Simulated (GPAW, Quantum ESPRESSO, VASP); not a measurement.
## ZrNi5 (F-43m, 6 atoms in the cell) computed with different codes at matched settings

Self-consistent single point, at a second geometry (lattice scaled by 0.98). First geometry:

```
CELL_PARAMETERS angstrom
     -3.24604     0.00000     3.24604
      0.00000     3.24604     3.24604
     -3.24604     3.24604     0.00000
ATOMIC_POSITIONS crystal
  Zr 0.00000 0.00000 0.00000
  Ni 0.25000 0.25000 0.25000
  Ni 0.62347 0.62347 0.62347
  Ni 0.12959 0.62347 0.62347
  Ni 0.62347 0.62347 0.12959
  Ni 0.62347 0.12959 0.62347
```
Moments meant for the start (each program seeds them in its own way; μB, in the order of the atoms Zr Ni Ni Ni Ni Ni): 0.0 2.0 0.0 0.0 0.0 0.0.

Shared settings, as Quantum ESPRESSO writes them: occupations = smearing; smearing = gauss; degauss = 0.019992 Ry; nspin = 2; K_POINTS = automatic 6 6 6 0 0 0. Potentials and cutoffs stand in the table.

```csv
code,model,ΔF from the first geometry (meV/atom),pressure (GPa),largest force (eV/Å),cutoff
Quantum ESPRESSO,"PBEsol, PSlibrary PAW (PBE) pseudopotentials",95.6,32.31,0.363,55 Ry
VASP,"PBEsol, VASP's PBE PAW potentials (set 64)",89.3,30.27,0.339,300 eV
GPAW,"PBEsol, GPAW PAW datasets PBEsol (made by gpaw-setup)",101.6,34.32,0.390,850 eV
```

For VASP (by 0.6 GPa) the energy change implies a higher mean pressure, against the two pressures, than for the other programs: a sign of finite-basis (Pulay) stress.

On Quantum ESPRESSO's run: the starting moments vanished: the run ended non-magnetic, which need not be the lowest state.

The spread over the programs that give each value: ΔF from the first geometry within 12.3 meV/atom; pressure within 4.05 GPa; largest force within 0.051 eV/Å.

VASP's run is marked for a possible Pulay error in its stress at this cutoff; no cutoff test was made.

The starting cell comes from a database of computed structures (which also holds hypothetical and non-ambient phases and stackings), without a prior relaxation at this level. Its lattice was rescaled by a random factor within 2.5 % of one. For this run, on top of that: lattice scaled by 0.98.

Left out of this page: unnamed code, FLEUR and SIESTA (not drawn, or without a comparable value).
